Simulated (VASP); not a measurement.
VASP runs on V (bcc) share one base input (PBE GGA, plane waves, VASP's PBE PAW potentials (set 64)) and change the settings named in each case.

**KPOINTS**
```
Automatic mesh
0
Gamma
15 15 15
0 0 0
```

**INCAR**
```
SYSTEM = V
PREC = Accurate
ENCUT = 400
EDIFF = 1E-6
NELM = 100
ALGO = Normal
LREAL = .FALSE.
LASPH = .TRUE.
ISMEAR = 1
SIGMA = 0.1
GGA = PE
LMAXMIX = 4
LWAVE = .FALSE.
LCHARG = .FALSE.
ISIF = 2
```

File POSCAR:
```
V
1
   -1.5453000000     1.5453000000     1.5453000000
    1.5453000000    -1.5453000000     1.5453000000
    1.5453000000     1.5453000000    -1.5453000000
V
1
Direct
  0.0000000000   0.0000000000   0.0000000000
```

POTCAR, in this order: V_sv (PBE.64 set). Program: vasp_std.

```
change            pressure (GPa)  electronic steps
----------------  --------------  ----------------
base run                  -15.49                11
ALGO = Fast               -15.48                14
ALGO = VeryFast           -15.58                18
ALGO = All                -15.56                18
ALGO = Damped             -15.53                23
ALGO = Conjugate          -15.56                18
```

The compound is V in the bcc structure. The cell was not relaxed at this level and is stretched, hence the negative pressure. ALGO only changes the route to the same ground state: the energies agree within EDIFF, and the small spread in pressure is leftover error of the electronic convergence. The run is not spin-polarised, so no magnetic state was tried.
